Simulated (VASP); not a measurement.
OSZICAR of a VASP run on Se (trig):

### OSZICAR
```
...
RMM:  11    -0.798406564204E+02   -0.58405E-06   -0.94146E-06   588   0.569E-05
RMM:  12    -0.798406563368E+02    0.83613E-07   -0.46549E-06   521   0.557E-05
RMM:  13    -0.798406564374E+02   -0.10059E-06   -0.64257E-06   379   0.558E-05
RMM:  14    -0.798406563444E+02    0.93028E-07   -0.42844E-06   301   0.557E-05
 Linear response G [H, r] |phi>, progress :
  Direction:   3
       N       E                     dE             d eps       ncg     rms
RMM:   1    -0.969047548698E+02   -0.96905E+02   -0.74096E+01  1755   0.824E+01
RMM:   2    -0.744236928655E+02    0.22481E+02   -0.14346E+01  1117   0.250E+01
RMM:   3    -0.745098634665E+02   -0.86171E-01   -0.27599E-01  1131   0.283E+00
RMM:   4    -0.745115627160E+02   -0.16992E-02   -0.10924E-02  1176   0.491E-01
RMM:   5    -0.745113977944E+02    0.16492E-03   -0.97374E-04  1156   0.773E-02
RMM:   6    -0.745113466820E+02    0.51112E-04   -0.19194E-04  1178   0.157E-02
RMM:   7    -0.745113325851E+02    0.14097E-04   -0.36666E-05  1164   0.279E-03
RMM:   8    -0.745113296673E+02    0.29179E-05   -0.39929E-05  1094   0.602E-04
RMM:   9    -0.745113291170E+02    0.55024E-06   -0.44862E-05   846   0.144E-04
RMM:  10    -0.745113292616E+02   -0.14462E-06   -0.90949E-06   592   0.576E-05
RMM:  11    -0.745113289869E+02    0.27469E-06    0.22043E-06   499   0.479E-05
RMM:  12    -0.745113289841E+02    0.28161E-08    0.14573E-07   452   0.475E-05
RMM:  13    -0.745113289843E+02   -0.22219E-09    0.19892E-07   325   0.475E-05
RMM:  14    -0.745113289842E+02    0.18716E-09    0.18287E-07   248   0.475E-05
 Linear response to external field (no local field effect), progress :
  Direction:   1
       N       E                     dE             d eps       ncg     rms          rms(c)
RMM:   1    -0.440090871533E+01   -0.44009E+01   -0.33332E+01  1471   0.606E+00
RMM:   2    -0.517503495073E+01   -0.77413E+00   -0.10021E-01  1132   0.130E+00
RMM:   3    -0.517901295428E+01   -0.39780E-02   -0.43339E-03  1122   0.174E-01
RMM:   4    -0.517914893749E+01   -0.13598E-03   -0.27527E-04  1161   0.340E-02
RMM:   5    -0.517914824904E+01    0.68844E-06   -0.33359E-05  1115   0.620E-03
RMM:   6    -0.517914687009E+01    0.13790E-05   -0.61577E-06   993   0.133E-03
RMM:   7    -0.517914650619E+01    0.36391E-06   -0.37658E-06   707   0.298E-04
RMM:   8    -0.517914639609E+01    0.11009E-06   -0.15601E-05   599   0.931E-05
RMM:   9    -0.517914641057E+01   -0.14477E-07   -0.10247E-05   532   0.555E-05
RMM:  10    -0.517914644868E+01   -0.38108E-07   -0.30948E-06   455   0.434E-05
RMM:  11    -0.517914644704E+01    0.16435E-08    0.00000E+00   348   0.428E-05
 Linear response to external field (no local field effect), progress :
  Direction:   2
       N       E                     dE             d eps       ncg     rms          rms(c)
RMM:   1    -0.361171340743E+01   -0.36117E+01   -0.24276E+01  1475   0.661E+00
RMM:   2    -0.399866621713E+01   -0.38695E+00   -0.89393E-02  1134   0.144E+00
RMM:   3    -0.400195086018E+01   -0.32846E-02   -0.36220E-03  1123   0.193E-01
RMM:   4    -0.400208848780E+01   -0.13763E-03   -0.12299E-04  1163   0.371E-02
RMM:   5    -0.400209336510E+01   -0.48773E-05   -0.48545E-06  1107   0.656E-03
RMM:   6    -0.400209372015E+01   -0.35505E-06   -0.31860E-08  1000   0.134E-03
RMM:   7    -0.400209374523E+01   -0.25080E-07    0.18444E-07   719   0.286E-04
RMM:   8    -0.400209374552E+01   -0.29087E-09    0.77431E-07   603   0.878E-05
RMM:   9    -0.400209374063E+01    0.48982E-08    0.69143E-07   531   0.528E-05
RMM:  10    -0.400209377913E+01   -0.38508E-07    0.00000E+00   478   0.439E-05
RMM:  11    -0.400209377913E+01    0.35527E-14    0.00000E+00   369   0.439E-05
 Linear response to external field (no local field effect), progress :
  Direction:   3
       N       E                     dE             d eps       ncg     rms          rms(c)
RMM:   1    -0.574455477827E+01   -0.57446E+01   -0.43114E+01  1442   0.720E+00
RMM:   2    -0.638654229303E+01   -0.64199E+00   -0.14546E-01  1123   0.162E+00
RMM:   3    -0.639218445243E+01   -0.56422E-02   -0.59251E-03  1109   0.235E-01
RMM:   4    -0.639240759922E+01   -0.22315E-03   -0.25207E-04  1142   0.437E-02
RMM:   5    -0.639241667533E+01   -0.90761E-05   -0.93937E-06  1119   0.803E-03
RMM:   6    -0.639241747845E+01   -0.80312E-06   -0.46346E-07  1015   0.167E-03
RMM:   7    -0.639241752404E+01   -0.45589E-07   -0.18898E-07   681   0.365E-04
RMM:   8    -0.639241754628E+01   -0.22240E-07   -0.21558E-06   579   0.106E-04
RMM:   9    -0.639241753140E+01    0.14884E-07   -0.71620E-06   519   0.554E-05
RMM:  10    -0.639241753171E+01   -0.31486E-09   -0.49686E-07   462   0.427E-05
RMM:  11    -0.639241752851E+01    0.32023E-08    0.00000E+00   382   0.407E-05
 Linear response to external field, progress :
  Direction:   1
       N       E                     dE             d eps       ncg     rms          rms(c)
RMM:   1    -0.399281622231E+01   -0.39928E+01   -0.28669E+01  2997   0.630E+00
RMM:   2    -0.458708796034E+01   -0.59427E+00   -0.92259E-02  2312   0.136E+00    0.465E+00
RMM:   3    -0.422833335653E+01    0.35875E+00   -0.72704E-01  2266   0.380E+00    0.229E+00
RMM:   4    -0.425461669793E+01   -0.26283E-01   -0.35247E-02  2335   0.102E+00    0.124E+00
RMM:   5    -0.433244506952E+01   -0.77828E-01   -0.21816E-02  2313   0.816E-01    0.178E-01
RMM:   6    -0.435124227086E+01   -0.18797E-01   -0.33430E-03  2409   0.175E-01    0.391E-02
RMM:   7    -0.435098184746E+01    0.26042E-03   -0.44293E-04  2426   0.501E-02    0.139E-02
RMM:   8    -0.435201352375E+01   -0.10317E-02   -0.11363E-04  2457   0.191E-02    0.273E-03
RMM:   9    -0.435214176478E+01   -0.12824E-03   -0.81882E-05  2571   0.392E-03    0.114E-03
RMM:  10    -0.435221342473E+01   -0.71660E-04   -0.20372E-05  2558   0.189E-03    0.210E-04
RMM:  11    -0.435221830414E+01   -0.48794E-05   -0.11139E-05  2787   0.402E-04    0.879E-05
RMM:  12    -0.435221960348E+01   -0.12993E-05   -0.11154E-07  2809   0.190E-04    0.192E-05
RMM:  13    -0.435221890763E+01    0.69585E-06   -0.82353E-07  2336   0.113E-04    0.715E-06
 Linear response to external field, progress :
  Direction:   2
       N       E                     dE             d eps       ncg     rms          rms(c)
RMM:   1    -0.398964903504E+01   -0.39896E+01   -0.28638E+01  4993   0.628E+00
RMM:   2    -0.458669718411E+01   -0.59705E+00   -0.96748E-02  3867   0.139E+00    0.465E+00
RMM:   3    -0.422566706386E+01    0.36103E+00   -0.70103E-01  3803   0.380E+00    0.229E+00
RMM:   4    -0.425386127584E+01   -0.28194E-01   -0.28575E-02  3903   0.102E+00    0.124E+00
RMM:   5    -0.433196684168E+01   -0.78106E-01   -0.17279E-02  3871   0.816E-01    0.176E-01
RMM:   6    -0.435108899327E+01   -0.19122E-01   -0.28208E-04  4028   0.177E-01    0.387E-02
RMM:   7    -0.435095334790E+01    0.13565E-03   -0.77034E-04  4081   0.507E-02    0.140E-02
RMM:   8    -0.435191242327E+01   -0.95908E-03   -0.25130E-04  4108   0.192E-02    0.262E-03
RMM:   9    -0.435203403414E+01   -0.12161E-03   -0.11757E-04  4323   0.400E-03    0.117E-03
RMM:  10    -0.435210587980E+01   -0.71846E-04   -0.57395E-05  4361   0.194E-03    0.195E-04
RMM:  11    -0.435211224115E+01   -0.63614E-05   -0.20896E-05  4803   0.414E-04    0.872E-05
RMM:  12    -0.435211296509E+01   -0.72394E-06   -0.15235E-05  4950   0.222E-04    0.178E-05
RMM:  13    -0.435211218036E+01    0.78473E-06   -0.11900E-05  4151   0.153E-04    0.865E-06
 Linear response to external field, progress :
  Direction:   3
       N       E                     dE             d eps       ncg     rms          rms(c)
RMM:   1    -0.574453252580E+01   -0.57445E+01   -0.43114E+01  1915   0.720E+00
RMM:   2    -0.638652823519E+01   -0.64200E+00   -0.14544E-01  1502   0.162E+00    0.375E+00
RMM:   3    -0.619947818295E+01    0.18705E+00   -0.18335E-01  1494   0.248E+00    0.192E+00
RMM:   4    -0.633768416291E+01   -0.13821E+00   -0.13924E-01  1484   0.226E+00    0.290E-01
RMM:   5    -0.637807800474E+01   -0.40394E-01   -0.51369E-03  1524   0.452E-01    0.438E-02
RMM:   6    -0.638059832373E+01   -0.25203E-02   -0.51957E-04  1541   0.514E-02    0.300E-02
RMM:   7    -0.638242069125E+01   -0.18224E-02   -0.20817E-04  1533   0.331E-02    0.312E-03
RMM:   8    -0.638271977997E+01   -0.29909E-03   -0.14861E-04  1491   0.492E-03    0.158E-03
RMM:   9    -0.638276807479E+01   -0.48295E-04   -0.38538E-05  1596   0.209E-03    0.186E-04
RMM:  10    -0.638276940394E+01   -0.13292E-05   -0.10791E-05  1654   0.414E-04    0.471E-05
RMM:  11    -0.638276918915E+01    0.21479E-06   -0.49744E-06  1228   0.121E-04    0.126E-05
RMM:  12    -0.638276903635E+01    0.15281E-06   -0.47171E-06   751   0.697E-05    0.332E-06
```

Which electronic solver shows in the log?

The lines marked RMM are from the linear-response cycles (LEPSILON = .TRUE.), so they don't tell which ALGO the ground state used. The INCAR had ALGO = Normal, which is blocked Davidson.

Can the final energy be trusted as converged?

Self-consistency was reached. The E column of the linear-response cycles above isn't the crystal's total energy, which comes from the ground-state cycle before them. The run had EDIFF = 1E-8, NELM = 100 (PBEsol GGA, plane waves, VASP's PBE PAW potentials (set 64)).   Without a dispersion term in the relaxation, distances and binding between the weakly bound layers, chains or molecules are unreliable, and so is what depends on them.

The compound is Se in the trig structure. It was relaxed first, which changed the volume by -11 %.
